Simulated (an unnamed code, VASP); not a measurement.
# Cross-check of Zr2WCSeSO2 between VASP and the unnamed code, part 2 of 2

Aim: how closely do two programs agree when they are given the same cell, functional and k mesh? Of the first pair: The structure shown is the start of the unnamed-code relaxation below; VASP solves that cell, so the two are compared at the walk's first step.

VASP 6.6.1 and the unnamed code.

So far: Starting point; the unnamed code: relaxation, PBE with D3(BJ); VASP: single point, PBE with D3(BJ), start cell, pair 1.

## 4. Side by side

Known differences besides the potentials themselves: the unnamed code cuts the interaction across the vacuum, VASP repeats the sheet with a dipole correction (LDIPOL); the data sets hold 76 valence electrons in the unnamed code (on its PAW soft_1 files) and 58 in VASP; the cutoff is 420 eV in the unnamed code and 520 eV in VASP. Total energies have different zeros and are not compared.

Forces (eV/Å; atoms numbered as in POSCAR):

```tsv
atom	unnamed code x, y, z	VASP x, y, z
W1	0.000, 0.000, 2.514	0.000, 0.000, 2.539
S2	0.000, 0.000, -1.688	0.000, 0.000, -1.757
Se3	0.000, 0.000, -1.154	0.000, 0.000, -1.109
C4	0.000, 0.000, -0.027	0.000, 0.000, -0.006
Zr5	0.000, 0.000, 2.363	0.000, 0.000, 2.332
Zr6	0.000, 0.000, -2.315	0.000, 0.000, -2.332
O7	0.000, 0.000, -0.143	0.000, 0.000, -0.110
O8	0.000, 0.000, 0.451	0.000, 0.000, 0.442
```

The forces differ by 21 meV/Å r.m.s., which is 2.2 % of the r.m.s. force of 0.954 eV/Å (both taken over all components). VASP's last cycles still show a density residual of 6e-03, so its state may not be settled. Where the cell holds vacuum, a pressure given here is an average over it and none of the material.

## 5. The unnamed code: relaxation, PBE with D3(BJ)

This run makes the geometry at which the two programs are then compared.

The structure compared here is the end of the unnamed-code relaxation.

This is the run of step 2 again, met here at its other cell.

## 6. VASP: single point, PBE with D3(BJ), relaxed cell, pair 2

The same cell, functional, mesh and smearing now go to VASP, with its own data sets.

File INCAR:

```
SYSTEM = Zr2WCSeSO2
PREC = Accurate
ENCUT = 520
EDIFF = 1E-06
NELM = 120
ISMEAR = -1
SIGMA = 0.02
LREAL = .FALSE.
ALGO = Normal
GGA = PE
IVDW = 12
NBANDS = 37
LASPH = .TRUE.
LORBIT = 11
LWAVE = .FALSE.
LCHARG = .FALSE.
ISIF = 2
LDIPOL = .TRUE.
IDIPOL = 3
DIPOL = 0.5 0.5 0.512
LVHAR = .TRUE.
GGA_COMPAT = .FALSE.
EFERMI = MIDGAP
NELMDL = -8
KPAR = 2
```

File POSCAR:

```
Zr2WCSeSO2
1.0
    3.2685256355      0.0000000000      0.0000000000
   -1.6342628177      2.8306262332      0.0000000000
    0.0000000000      0.0000000000     48.4000000000
W S Se C Zr O
1 1 1 1 2 2
Direct
    0.3333333333      0.6666666667      0.4196638055
    0.6666666667      0.3333333333      0.4511444927
    0.6666666667      0.3333333333      0.3845252267
    0.3333333333      0.6666666667      0.5662663121
    0.6666666667      0.3333333333      0.5951301244
    0.0000000000      0.0000000000      0.5374062733
    0.0000000000      0.0000000000      0.6144690238
    0.6666666667      0.3333333333      0.5181716010
```

File KPOINTS:

```
Automatic mesh
0
Gamma
9 9 1
0 0 0
```

Potentials, in the order of the species: W, S, Se, C, Zr_sv and O (PBE family, release 64).

The run is started by

```console
> mpirun -np 2 vasp_std
```

Numbers of over 12 decimals in the logs are rounded to 6 here.

What it wrote:

```text
[... set-up lines as in an earlier step ...]
 entering main loop
       N       E                     dE             d eps       ncg     rms          rms(c)
DAV:   1     0.569541595546E+03    0.56954E+03   -0.25396E+04  1048   0.125E+03
DAV:   2    -0.521310381418E+01   -0.57475E+03   -0.56437E+03  1240   0.323E+02
DAV:   3    -0.774496901349E+02   -0.72237E+02   -0.71538E+02  1238   0.113E+02
DAV:   4    -0.815707356519E+02   -0.41210E+01   -0.41106E+01  1472   0.258E+01
[...]
DAV:  90    -0.699482930247E+02   -0.12302E-04   -0.56530E-05   932   0.271E-02    0.208E-02
DAV:  91    -0.699482954776E+02   -0.24528E-05   -0.22284E-06   958   0.103E-02    0.185E-02
DAV:  92    -0.699482963286E+02   -0.85103E-06   -0.25877E-06   905   0.162E-02
   1 F= -.72207192E+02 E0= -.72207192E+02  d E =-.995999E-11
```

Parts of OUTCAR (step 6):

```text
 Edisp (eV)   -2.25890

  Total      -0.07278    -0.07278    -0.21126    -0.00000     0.00000    -0.00000
  in kB      -0.26039    -0.26039    -0.75588    -0.00000     0.00000    -0.00000
  external pressure =       -0.43 kB  Pullay stress =        0.00 kB

 POSITION                                       TOTAL-FORCE (eV/Angst)
 -----------------------------------------------------------------------------------
     -0.00000      1.88708     20.31173         0.000000      0.000000      0.017817
      1.63426      0.94354     21.83539        -0.000000     -0.000000     -0.064297
      1.63426      0.94354     18.61102        -0.000000      0.000000      0.046199
     -0.00000      1.88708     27.40729         0.000000     -0.000000     -0.001457
      1.63426      0.94354     28.80430         0.000000      0.000000     -0.012039
      0.00000      0.00000     26.01046         0.000000     -0.000000      0.016687
      0.00000      0.00000     29.74030         0.000000      0.000000      0.027506
      1.63426      0.94354     25.07951        -0.000000      0.000000     -0.030416
 -----------------------------------------------------------------------------------
    total drift:                               -0.000001      0.000000     -0.000696

  FREE ENERGIE OF THE ION-ELECTRON SYSTEM (eV)
  ---------------------------------------------------
  free  energy   TOTEN  =       -72.2071920722 eV

  energy  without entropy=      -72.2071920722  energy(sigma->0) =      -72.20719207

[... 1 part as in an earlier step ...]

[... 2 further parts left out ...]
[key lines of the parts left out:]
E-fermi :  -1.4776
```

## 7. Side by side

What differs besides the data sets and the points named for the pairs above, as far as they apply: the data sets hold 76 valence electrons in the unnamed code (on its PAW soft_1 files) and 58 in VASP. Total energies have different zeros and are not compared.

The two programs side by side:

```tsv
quantity	unnamed code	VASP	difference
gap on the k mesh (eV)	0.921	0.919	+0.002
```

The largest component of a force difference here is 64 meV/Å. A gap on the mesh is an upper bound, since the band edges may lie between its points; neither run holds spin-orbit coupling, which can move the band edges of a compound of W. Where the cell holds vacuum, a pressure given here is an average over it and none of the material.

## 8. Results

```yaml
r_m_s_force_difference_single_point_pbe_with_d3_bj_start_cell_pair_1: 2.2 % of the r.m.s. force
r_m_s_force_difference_single_point_pbe_with_d3_bj_relaxed_cell_pair_2: 19 meV/Å
```

What this shows: The r.m.s. force difference is 19 meV/Å (single point, PBE with D3(BJ), relaxed cell, pair 2), beyond the 12 meV/Å picked in this series as the mark of a large difference. The data sets hold unlike numbers of valence electrons (76 in the unnamed code and 58 in VASP), so part of the differences may come from the potentials. What causes the difference of the single point, PBE with D3(BJ), relaxed cell, pair 2 pair stays open here. VASP runs on this material, other cells and data sets included, that failed, so that no pair exists: single point, PBE (not converged) and single point, PBE (timeout). How closely two codes agree says nothing of how well the functional describes the real material.

[Lines on the potential files, build, host, timing and source positions are cut from VASP's logs without a mark.]

[Logs are printed without paths, hosts, clocks, repeated set-up lines and the standing remarks that a program may print on its own settings, such as how far it seeks lower states.]

[Hosts, paths, dates, database ids (printed as entryN), source tags and the programs' standing remarks are cut or masked in the printed files.]

[VASP runs that did not converge can be left out without a line of their own.]
